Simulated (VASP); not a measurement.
# Na2H46Cl2O23 in VASP: single point with HSE06

Aim: the single point of Na2H46Cl2O23 with HSE06.

All numbers are computed with VASP 6.6.1; they aren't measurements. Logs are shortened: lines on timing, memory, paths and dates and some standing lists are left out, and cuts for length are marked.

### Step 1. The cell of the first run

The cell holds a disordered packing, 73 atoms: a = 9.372 Å, b = 9.372 Å, c = 9.372 Å, α = 90.00°, β = 90.00°, γ = 90.00°.

### Step 2. Single point, HSE06

Input file POSCAR:

```
Na2H46Cl2O23
1.0
    9.3720000000      0.0000000000      0.0000000000
    0.0000000000      9.3720000000      0.0000000000
    0.0000000000      0.0000000000      9.3720000000
O H Na Cl
23 46 2 2
Direct
    0.8138395915      0.7763738817      0.5351368439
    0.8610531426      0.2579229943      0.2108820834
    0.4657176487      0.7529507598      0.8422786448
    0.7289469532      0.1199719608      0.7339156054
    0.7702712766      0.5387112025      0.2412124271
    0.7659124433      0.7958717264      0.8263701508
    0.5322497229      0.5254969747      0.4553164151
    0.1521481526      0.1658078149      0.1864625266
    0.2047018834      0.1863842113      0.7793689636
    0.4370729941      0.0983369521      0.4801299675
    0.2238405242      0.8725965760      0.7494424344
    0.8269828718      0.5199883398      0.7807330993
    0.5284385360      0.8144112356      0.5294983290
    0.4827732562      0.2184463335      0.8452937031
    0.2409508430      0.5098261839      0.1810638399
    0.8650368612      0.2601285367      0.5055092653
    0.0794070628      0.8738139513      0.4759118728
    0.8346421753      0.7964753662      0.1180156701
    0.1628508367      0.1475092771      0.4791473242
    0.5015151769      0.7630415410      0.1342994955
    0.0948486170      0.4300131003      0.9055425097
    0.5708755064      0.4837768747      0.9191389406
    0.0810200600      0.5380734738      0.4573478386
    0.9030249793      0.8226659198      0.5004852892
    0.8135549884      0.7940976136      0.6389266478
    0.7798979918      0.2086384078      0.1674706565
    0.9500105946      0.2199610950      0.1709661995
    0.3735044413      0.7977331488      0.8108586991
    0.4710953258      0.7690433784      0.9469701927
    0.7718493803      0.1578567919      0.6454372588
    0.7658512055      0.0241047606      0.7478620575
    0.8045975625      0.6243645302      0.1891708865
    0.8212862822      0.4552767765      0.2037473845
    0.6606933192      0.7906692042      0.8283097883
    0.7969226252      0.6933103181      0.8173937753
    0.5130373422      0.6261628137      0.4816210538
    0.4633358998      0.4689309388      0.5078932845
    0.2484305630      0.2011309508      0.1656301010
    0.1602222775      0.0620967850      0.1681374336
    0.3101947012      0.1956749579      0.7933980955
    0.1886307919      0.1981502881      0.6766918957
    0.4700434624      0.1253353319      0.3836356928
    0.4674520141     -0.0016270361      0.4932176553
    0.2103138016      0.9743044672      0.7719388576
    0.1865068610      0.8606462102      0.6523073327
    0.9110240162      0.4784963821      0.8288654094
    0.7413715288      0.4879191313      0.8349888057
    0.6343606972      0.8161444610      0.5179669479
    0.5141179580      0.8110409411      0.6327533305
    0.5663472038      0.1747976746      0.7954990096
    0.4927447978      0.1910267779      0.9471087893
    0.2204002173      0.6126356074      0.1698887881
    0.1887045253      0.4663780391      0.1011663576
    0.9667978011      0.2444660822      0.5222176600
    0.8547935215      0.2422698177      0.4016296867
    0.0997435829      0.9788881365      0.4827833764
    0.1130548888      0.8526839064      0.3774097093
    0.8190585721      0.8055119514      0.0142390570
    0.9362659777      0.8177692484      0.1317300970
    0.1500167861      0.1695495844      0.3760505100
    0.2695102952      0.1258481825      0.4828788409
    0.4138514132      0.8115713116      0.1661426950
    0.5813949370      0.8234130079      0.1623908592
    0.1484442952      0.5036240621      0.8559089531
    0.1304554903      0.3386889060      0.8631877264
    0.5162195129      0.5615915332      0.8744606295
    0.5308882174      0.3920018109      0.8829999543
    0.1032912932      0.6380860645      0.4737677163
    0.1291245964      0.5156891483      0.3667658984
    0.5195269663      0.4984810907      0.1873881534
    0.8171321311      0.5175992893      0.4978993690
    0.1758933659      0.8361336176      0.1655515047
    0.5142084667      0.1964027347      0.1711025835
```

Input file INCAR.step1:

```
PREC = Accurate ; ENCUT = 520
EDIFF = 1E-5 ; ISMEAR = 0
SIGMA = 0.05 ; LREAL = Auto
LASPH = T ; NELM = 80
ALGO = Normal ; ISIF = 2
LWAVE = T ; LCHARG = F
GGA = PE ; NBANDS = 148
LUSENCCL = F
```

Input file INCAR.step2:

```
PREC = Accurate ; ENCUT = 520
EDIFF = 1E-7 ; ISMEAR = 0
SIGMA = 0.05 ; LREAL = Auto
LASPH = T ; NELM = 80
ALGO = Normal ; ISIF = 2
LWAVE = F ; LCHARG = F
GGA = PE ; LHFCALC = T
HFSCREEN = 0.2079 ; PRECFOCK = Fast
ISTART = 1 ; NBANDS = 148
LUSENCCL = F
```

Input file KPOINTS:

```
regular mesh
0
Gamma
  1 1 1
```

Potentials or basis: VASP PAW PBE potentials, release 64 (O, H, Na_pv, Cl).

The run is started by

```console
cat potpaw_PBE.64/O/POTCAR potpaw_PBE.64/H/POTCAR potpaw_PBE.64/Na_pv/POTCAR potpaw_PBE.64/Cl/POTCAR > POTCAR
cp INCAR.step1 INCAR
mpirun -np 1 vasp_gam > vasp.out
cp INCAR.step2 INCAR
mpirun -np 1 vasp_gam > vasp.out
```

OUTCAR:

```text
PREC = Accurate
   ENCUT = 520
   EDIFF = 1E-7
   ISMEAR = 0
   LREAL = Auto
   LASPH = T
   NELM = 80
   ISIF = 2
   GGA = PE
   LHFCALC = T
   HFSCREEN = 0.2079
   PRECFOCK = Fast
   ISTART = 1

 ion  position               nearest neighbor table
   1  0.814  0.776  0.535-  25 0.99  24 1.00
   2  0.861  0.258  0.211-  26 0.98  27 0.98
   3  0.466  0.753  0.842-  29 0.99  28 1.00
   4  0.729  0.120  0.734-  31 0.97  30 0.99
   5  0.770  0.539  0.241-  33 0.98  32 0.99
   6  0.766  0.796  0.826-  34 0.99  35 1.01
[... 61 lines left out ...]
  68  0.103  0.638  0.474-  23 0.97
  69  0.129  0.516  0.367-  23 0.98
  70  0.520  0.498  0.187-
  71  0.817  0.518  0.498-
  72  0.176  0.836  0.166-
  73  0.514  0.196  0.171-

  LATTYP: Found a simple cubic cell.
 ALAT       =     9.3720000000

  Lattice vectors:

 A1 = (   9.3720000000,   0.0000000000,   0.0000000000)
 A2 = (   0.0000000000,   9.3720000000,   0.0000000000)
 A3 = (   0.0000000000,   0.0000000000,   9.3720000000)

Analysis of symmetry for initial positions (statically):
=====================================================================
 Subroutine PRICEL returns:
 Original cell was already a primitive cell.

 Routine SETGRP: Setting up the symmetry group for a
 simple cubic supercell.

 Subroutine GETGRP returns: Found  1 space group operations
 (whereof  1 operations were pure point group operations)
 out of a pool of 48 trial point group operations.

The static configuration has the point symmetry C_1 .

Analysis of symmetry for dynamics (positions and initial velocities):
=====================================================================
 Subroutine PRICEL returns:
 Original cell was already a primitive cell.

 Routine SETGRP: Setting up the symmetry group for a
 simple cubic supercell.

 Subroutine GETGRP returns: Found  1 space group operations
 (whereof  1 operations were pure point group operations)
 out of a pool of 48 trial point group operations.

The dynamic configuration has the point symmetry C_1 .

 Subroutine INISYM returns: Found  1 space group operations
 (whereof  1 operations are pure point group operations),
 and found     1 'primitive' translations

[... 222 lines left out ...]
   PSTRESS=    0.0 pullay stress
   NELECT =     212.0000    total number of electrons
   NUPDOWN=      -1.0000    fix difference up-down
   EMIN   =  10.00;   EMAX   =-10.00  energy-range for DOS
   EFERMI =   0.00;   METHOD = LEGACY
   ISMEAR =     0;   SIGMA  =   0.05  broadening in eV -4-tet -1-fermi 0-gaus
   EFERMI_NEDOS =   21; number of points for ismear=-14 and -15
   IALGO  =     38    algorithm
   IMIX   =      1    mixing-type and parameters
     AMIX     =   0.40;   BMIX     =  1.00
     AMIX_MAG =   1.60;   BMIX_MAG =  1.00
  volume/ion in A,a.u.               =      11.28        76.10
  Fermi-wavevector in a.u.,A,eV,Ry     =   1.041569  1.968279 14.760484  1.084865
  Thomas-Fermi vector in A             =   2.176195
   LORBIT       =      0    0 simple, 1 ext, 2 COOP (PROOUT), +10 PAW based schemes
   GGA     = PE    functional components
   LHFCALC =     T    Hartree Fock is set to
   PRECFOCK=fast      Normal, Fast or Accurate (Low or Medium for compatibility)
   ENCUT4O =  -1.0   cutoff for four orbital integrals eV
   NKREDX  =     1    reduce k-point grid by
   NKREDY  =     1    reduce k-point grid by
   NKREDZ  =     1    reduce k-point grid by
   AEXX    =    0.2500 exact exchange contribution
   HFSCREEN=    0.2079 screening length (either q_TF or 0.3 A-1)
   HFSCREENC=   0.2079 screening length for correlation (either q_TF or 0.3 A-1)
   ENCUTFOCK=  -1.0 apply spherical cutoff to Coloumb kernel
   IVDW    =     0    specifies the selected vdW correction
   LEPSILON=     F    determine dielectric tensor
   LRPA    =     F    only Hartree local field effects (RPA)
 non-spin polarized calculation
 Gauss-broadening in eV      SIGMA  =   0.05
  energy-cutoff  :      520.00
  volume of cell :      823.18
 maximum number of plane-waves:     11060
 NGX is ok and might be reduce to    70
  NGX = 36; NGY = 36; NGZ = 36

 number of electron     212.0000015 magnetization

 Free energy of the ion-electron system (eV)
  ---------------------------------------------------
  ext. energy  EPLUGINS =         0.00000000
  ---------------------------------------------------
  free energy    TOTEN  =      -427.95149285 eV

  energy without entropy =     -427.95149285  energy(sigma->0) =     -427.95149285

 E-fermi :  -4.0448     XC(G=0):  -5.6032

 val. band max:       -4.2874356757   @ k =   0.0000   0.0000   0.0000
 cond. band min:       1.5994930633   @ k =   0.0000   0.0000   0.0000
 fundamental gap:      5.8869287390
 Fermi energy:        -4.0448295623

 k-point     1 :       0.0000    0.0000    0.0000
  band No.  band energies     occupation
      1     -26.7538      2.00000
      2     -26.7445      2.00000
      3     -26.7243      2.00000
      4     -26.6797      2.00000
      5     -26.6694      2.00000
      6     -26.6582      2.00000
[... 110 lines left out ...]
    117       5.1622      0.00000
    118       5.2539      0.00000
 [bands above 118 left out]

------------------------ aborting loop because EDIFF is reached ----------------------------------------

  FORCE on cell =-STRESS in cart. coord.  units (eV):
  Direction    XX          YY          ZZ          XY          YZ          ZX
  --------------------------------------------------------------------------------------
  -------------------------------------------------------------------------------------
  Total      -12.2168818     -9.0154898     -9.2057166      1.1815502     -0.1121859      0.1305393
  in kB      -23.7779339    -17.5470077    -17.9172496      2.2996721     -0.2183493      0.2540711
  external PRESSURE =     -19.7473971 kB  Pullay stress =       0.0000000 kB

 VOLUME and BASIS-vectors are now :
 -----------------------------------------------------------------------------
  energy-cutoff  :      520.00
  volume of cell :      823.18
      direct lattice vectors                 reciprocal lattice vectors
     9.372000000  0.000000000  0.000000000     0.106700811  0.000000000  0.000000000
     0.000000000  9.372000000  0.000000000     0.000000000  0.106700811  0.000000000
     0.000000000  0.000000000  9.372000000     0.000000000  0.000000000  0.106700811

 POSITION                                       TOTAL-FORCE (eV/Angst)
 -----------------------------------------------------------------------------------
      7.62730      7.27618      5.01530         0.406482      0.329549      0.343597
      8.06979      2.41725      1.97639         0.043509     -0.420465     -0.365187
      4.36471      7.05665      7.89384        -0.395492      0.308286      0.341161
      6.83169      1.12438      6.87826         0.326942     -0.269337     -0.379209
      7.21898      5.04880      2.26064         0.420817      0.021320     -0.432525
      7.17813      7.45891      7.74474        -0.352151     -0.546653     -0.053667
[... 65 lines left out ...]
      1.64847      7.83624      1.55155        -0.011776     -0.002131      0.002600
      4.81916      1.84069      1.60357        -0.000425      0.008538     -0.002529
 -----------------------------------------------------------------------------------
    total drift:                                0.114024     -0.021419      0.007402

  FREE ENERGIE OF THE ION-ELECTRON SYSTEM (eV)
  ---------------------------------------------------
  free  energy   TOTEN  =      -427.9514928475 eV

  energy  without entropy=     -427.9514928475  energy(sigma->0) =     -427.95149285
```

It took 5.9 min on 1 × NVIDIA H100 80GB with 1 thread of AMD EPYC 7R13 (Zen 3), shared host; peak memory 1.6 GiB.

Results:

```
Free energy            : -427.9515 eV
Pressure               : -2.0 GPa
Largest force          : 0.671 eV/Å
Band gap on the k mesh : 5.89 eV
```

Forces in eV/Å, atoms in the order of the input:
```
O    0.406  0.330  0.344
O    0.044 -0.420 -0.365
O   -0.395  0.308  0.341
O    0.327 -0.269 -0.379
O    0.421  0.021 -0.433
O   -0.352 -0.547 -0.054
O   -0.395  0.272  0.355
O    0.489 -0.342 -0.148
O    0.451  0.141 -0.423
O    0.220 -0.381 -0.432
O   -0.189  0.449 -0.372
O   -0.023 -0.295  0.509
O    0.478 -0.004  0.427
O    0.417 -0.319  0.242
O   -0.344  0.296 -0.432
O    0.405 -0.173 -0.436
O    0.262  0.424 -0.445
O    0.417  0.115 -0.482
O    0.451 -0.041 -0.495
O   -0.085  0.518  0.250
O    0.415 -0.134 -0.449
O   -0.470 -0.089 -0.427
O    0.303  0.341 -0.384
H   -0.391 -0.233  0.118
H   -0.024 -0.103 -0.444
H    0.295  0.227  0.193
H   -0.342  0.182  0.175
H    0.378 -0.201  0.102
H    0.003 -0.102 -0.451
H   -0.199 -0.099  0.391
H   -0.156  0.395  0.001
H   -0.199 -0.343  0.273
H   -0.244  0.317  0.194
H    0.451  0.051  0.017
H   -0.097  0.457  0.021
H    0.111 -0.450 -0.164
H    0.291  0.189 -0.233
H   -0.417 -0.115  0.093
H   -0.071  0.447  0.070
H   -0.458 -0.040 -0.010
H    0.032 -0.073  0.431
H   -0.132 -0.075  0.439
H   -0.128  0.438 -0.016
H    0.057 -0.456 -0.032
H    0.157  0.001  0.437
H   -0.352  0.177 -0.228
H    0.377  0.150 -0.258
H   -0.463 -0.031 -0.005
H    0.002  0.002 -0.416
H   -0.349  0.200  0.194
H   -0.057  0.139 -0.446
H    0.121 -0.449  0.065
H    0.236  0.157  0.353
H   -0.408  0.088 -0.013
H   -0.003  0.121  0.440
H   -0.104 -0.463  0.010
H   -0.164  0.067  0.441
H    0.023 -0.029  0.475
H   -0.441 -0.090 -0.008
H    0.007 -0.080  0.455
H   -0.414  0.107  0.031
H    0.375 -0.260 -0.146
H   -0.280 -0.276 -0.108
H   -0.236 -0.256  0.216
H   -0.188  0.364  0.219
H    0.268 -0.313  0.228
H    0.191  0.377  0.201
H   -0.107 -0.386 -0.018
H   -0.215  0.049  0.405
Na   0.022  0.017  0.019
Na   0.003 -0.004 -0.022
Cl  -0.012 -0.002  0.003
Cl   0.000  0.009 -0.003
```

Stress tensor (GPa, compression positive):
```
-2.38  0.23  0.03
 0.23 -1.75 -0.02
 0.03 -0.02 -1.79
```

Levels at points of the mesh, in eV from the valence-band top:
```csv
k point,band 103,band 104,band 105,band 106,band 107,band 108,band 109,band 110
"(0.00, 0.00, 0.00)",-0.25,-0.07,-0.06,0.00,5.89,7.52,7.84,8.01
```

Caveat: the k points lie up to 0.67 Å⁻¹ apart; the PAW data sets were made with another functional, which shifts forces and pressure a little.
